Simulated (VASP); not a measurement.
# Ti2BN (I4/mmm) in VASP: notebook, part 2 of 2

VASP 6.6.1. Earlier steps stand in the parts before.

**3. Relaxation of cell and atoms, PBE**

This run uses another cell than the first one, of 10.71 Å³/atom, 0.920 times its volume.

INCAR reads:

```
PREC = Normal ; ENCUT = 520
EDIFF = 1E-4 ; ISMEAR = 0
SIGMA = 0.15 ; LREAL = F
LASPH = T ; NELM = 60
ALGO = Fast ; ISIF = 3
LWAVE = F ; LCHARG = F
GGA = PE ; IBRION = 2
NSW = 24 ; EDIFFG = -0.08
```

KPOINTS reads:

```
Automatic mesh
0
Gamma
  6 6 6
```

POSCAR reads:

```
Ti2BN
1.0
    1.4766772200      0.8525599900      5.6739929700
   -1.4766772200      0.8525599900      5.6739929700
    0.0000000000     -1.7051199800      5.6739929700
Ti B N
2 1 1
Direct
    0.2764000000      0.2764000000      0.2764000000
    0.7236000000      0.7236000000      0.7236000000
    0.0000000000      0.0000000000      0.0000000000
    0.5000000000      0.5000000000      0.5000000000
```

Potentials or basis: VASP PAW PBE potentials, release 64 (Ti_sv, B, N).

Started as:

```console
$ cat potpaw_PBE.64/Ti_sv/POTCAR potpaw_PBE.64/B/POTCAR potpaw_PBE.64/N/POTCAR > POTCAR
$ mpirun -np 1 vasp_std > vasp.out
```

OUTCAR:

```text
PREC = Normal
   ENCUT = 520
   EDIFF = 1E-4
   ISMEAR = 0
   LREAL = F
   LASPH = T
   NELM = 60
   ISIF = 3
   GGA = PE
   IBRION = 2
   NSW = 24
   EDIFFG = -0.08

 ion  position               nearest neighbor table
   1  0.276  0.276  0.276-   3 1.96   3 1.96   3 1.96   2 2.58   2 2.58   2 2.58
   2  0.724  0.724  0.724-   3 1.96   3 1.96   3 1.96   1 2.58   1 2.58   1 2.58
   3  0.000  0.000  0.000-   2 1.96   1 1.96   2 1.96   2 1.96   1 1.96   1 1.96
   4  0.500  0.500  0.500-

  LATTYP: Found a trigonal (rhomboedric) cell.
 ALAT       =     5.9246628910
 COS(alpha) =     0.8757564485

  Lattice vectors:

 A1 = (   1.4766772200,   0.8525599900,   5.6739929700)
 A2 = (  -1.4766772200,   0.8525599900,   5.6739929700)
 A3 = (   0.0000000000,  -1.7051199800,   5.6739929700)

Analysis of symmetry for initial positions (statically):
=====================================================================
 Subroutine PRICEL returns:
 Original cell was already a primitive cell.

 Routine SETGRP: Setting up the symmetry group for a
 trigonal (rhombohedral) supercell.

 Subroutine GETGRP returns: Found 12 space group operations
 (whereof 12 operations were pure point group operations)
 out of a pool of 12 trial point group operations.

The static configuration has the point symmetry D_3d.

Analysis of symmetry for dynamics (positions and initial velocities):
=====================================================================
 Subroutine PRICEL returns:
 Original cell was already a primitive cell.

 Routine SETGRP: Setting up the symmetry group for a
 trigonal (rhombohedral) supercell.

 Subroutine GETGRP returns: Found 12 space group operations
 (whereof 12 operations were pure point group operations)
 out of a pool of 12 trial point group operations.

The dynamic configuration has the point symmetry D_3d.

 Subroutine INISYM returns: Found 12 space group operations
 (whereof 12 operations are pure point group operations),
 and found     1 'primitive' translations

----------------------------------------------------------------------------------------
[... 131 lines left out ...]
 Gauss-broadening in eV      SIGMA  =   0.15
  energy-cutoff  :      520.00
  volume of cell :       42.86
 maximum number of plane-waves:      1180
   NGX = 21   NGY = 21   NGZ = 21

--------------------------------------- Ionic step        1  -------------------------------------------

 number of electron      31.9999996 magnetization

 Free energy of the ion-electron system (eV)
  ---------------------------------------------------
  ext. energy  EPLUGINS =         0.00000000
  ---------------------------------------------------
  free energy    TOTEN  =       -28.63140499 eV

  energy without entropy =      -28.59969348  energy(sigma->0) =      -28.61554923

------------------------ aborting loop because EDIFF is reached ----------------------------------------

  FORCE on cell =-STRESS in cart. coord.  units (eV):
  Direction    XX          YY          ZZ          XY          YZ          ZX
  --------------------------------------------------------------------------------------
  -------------------------------------------------------------------------------------
  Total       13.5512116     13.5512116      7.1194878     -0.0000000      0.0000000      0.0000000
  in kB      506.5684566    506.5684561    266.1391510     -0.0000000      0.0000000      0.0000000
  external PRESSURE =     426.4253546 kB  Pullay stress =       0.0000000 kB
[... 253 lines left out ...]
--------------------------------------- Ionic step        8  -------------------------------------------

 number of electron      32.0000000 magnetization

 Free energy of the ion-electron system (eV)
  ---------------------------------------------------
  ext. energy  EPLUGINS =         0.00000000
  ---------------------------------------------------
  free energy    TOTEN  =       -35.16829667 eV

  energy without entropy =      -35.15416094  energy(sigma->0) =      -35.16122881

 E-fermi :   9.2586     XC(G=0): -12.4754

 val. band max:        9.2482717252   @ k =   0.1667   0.0000  -0.0000
 cond. band min:       9.3158281630   @ k =  -0.3333  -0.3333   0.1667
 fundamental gap:      0.0675564379
 Fermi energy:         9.2586074477

 k-point     1 :       0.0000    0.0000    0.0000
  band No.  band energies     occupation
      1     -47.6122      2.00000
      2     -47.5512      2.00000
      3     -24.1258      2.00000
      4     -23.6857      2.00000
      5     -23.6842      2.00000
      6     -23.6842      2.00000
[... 541 lines left out ...]
     19      11.8568      0.00000
     20      12.1916      0.00000

 [... further k-points ...]

------------------------ aborting loop because EDIFF is reached ----------------------------------------

  FORCE on cell =-STRESS in cart. coord.  units (eV):
  Direction    XX          YY          ZZ          XY          YZ          ZX
  --------------------------------------------------------------------------------------
  -------------------------------------------------------------------------------------
  Total        0.1355538      0.1355538      0.0965964      0.0000000      0.0000000     -0.0000000
  in kB        5.1846146      5.1846146      3.6945863      0.0000000      0.0000000     -0.0000000
  external PRESSURE =       4.6879385 kB  Pullay stress =       0.0000000 kB
[... 19 lines left out ...]
  FREE ENERGIE OF THE ION-ELECTRON SYSTEM (eV)
  ---------------------------------------------------
  free  energy   TOTEN  =       -35.1682966740 eV

  energy  without entropy=      -35.1541609381  energy(sigma->0) =      -35.16122881

 reached required accuracy - stopping structural energy minimisation
```

OSZICAR:

```text
N       E                     dE             d eps       ncg     rms          rms(c)
DAV:   1     0.372970743532E+03    0.37297E+03   -0.17296E+04  1280   0.199E+03
DAV:   2     0.135482032018E+02   -0.35942E+03   -0.34951E+03  1292   0.543E+02
DAV:   3    -0.353126419420E+02   -0.48861E+02   -0.47222E+02  2456   0.167E+02
[... 174 lines left out ...]
RMM:   6    -0.351666307353E+02   -0.13943E-02   -0.10320E-02  1958   0.650E-01    0.120E-01
RMM:   7    -0.351671536336E+02   -0.52290E-03   -0.42298E-03  1566   0.370E-01    0.106E-01
RMM:   8    -0.351680143657E+02   -0.86073E-03   -0.48490E-03  1565   0.390E-01    0.673E-02
RMM:   9    -0.351681397650E+02   -0.12540E-03   -0.23417E-03  1506   0.238E-01    0.243E-02
RMM:  10    -0.351682436596E+02   -0.10389E-03   -0.12554E-03  1192   0.160E-01    0.168E-02
RMM:  11    -0.351682966740E+02   -0.53014E-04   -0.65276E-04   940   0.124E-01
   8 F= -.35168297E+02 E0= -.35161229E+02  d E =-.640859E-01
```

Run time: 9.3 min. Hardware: 1 thread of Intel Xeon Platinum 8559C (Emerald Rapids), shared host; peak memory 0.24 GiB.

Results:

```yaml
Free_energy: -35.1683 eV
Relaxed_volume: 10.47 Å³/atom
Relaxed_cell: a = 5.457 Å, b = 5.457 Å, c = 5.457 Å, α = 32.57°, β = 32.57°, γ = 32.57°
Space_group_after_relaxing_to_0.05_Å: R-3m (No. 166)
Energy_gained_by_relaxing: 1634.2 meV/atom
Ionic_steps: 8
Pressure_after_relaxing: 0.5 GPa
Band_gap_on_the_k_mesh: none (metal or under the smearing width)
```

Stress tensor (GPa, compression positive):
```
0.52 0.00 0.00
0.00 0.52 0.00
0.00 0.00 0.37
```

The path:
| step | energy change (eV) | largest force (eV/Å) | pressure (GPa) | volume (Å³) |
| --- | --- | --- | --- | --- |
| 1 | 0.0000 | 12.1454 | 42.64 | 42.86 |
| 2 | -2.7236 | 0.0413 | -39.95 | 63.00 |
| 3 | -4.3994 | 2.5158 | -31.14 | 52.99 |
| 4 | -6.3654 | 1.9447 | 1.60 | 41.78 |
| 5 | -6.4718 | 0.5959 | -8.08 | 43.57 |
| 6 | -6.4728 | 0.7337 | -7.75 | 43.39 |
| 7 | -6.5179 | 0.4391 | 4.50 | 41.09 |
| 8 | -6.5369 | 0.0007 | 0.47 | 41.89 |

Final structure:
```
Ti B N
1.0
     1.53040    0.88358    5.16305
    -1.53040    0.88358    5.16305
     0.00000   -1.76715    5.16305
Ti B N
2 1 1
Direct
  0.24614 0.24614 0.24614
  0.75386 0.75386 0.75386
  0.00000 0.00000 0.00000
  0.50000 0.50000 0.50000
```

Levels at points of the mesh, in eV from the Fermi level:
```tsv
k point	band 13	band 14	band 15	band 16	band 17	band 18	band 19	band 20
(0.00, 0.00, 0.00)	-3.80	0.24	0.50	0.50	0.81	1.43	1.64	1.64
(0.50, 0.00, 0.00)	-3.80	-3.69	-2.32	-0.57	0.94	1.00	2.88	2.95
(0.50, 0.50, 0.00)	-3.99	-2.78	-1.84	-0.42	0.35	2.37	2.44	2.73
(0.50, 0.50, 0.50)	-3.56	-2.51	-0.51	-0.51	1.37	1.62	1.62	1.94
```

Caveat: the k mesh is coarse (spacing up to 0.41 Å⁻¹), so the values aren't converged; the relaxation stopped at a loose force limit of 0.08 eV/Å, so its end isn't a converged minimum.
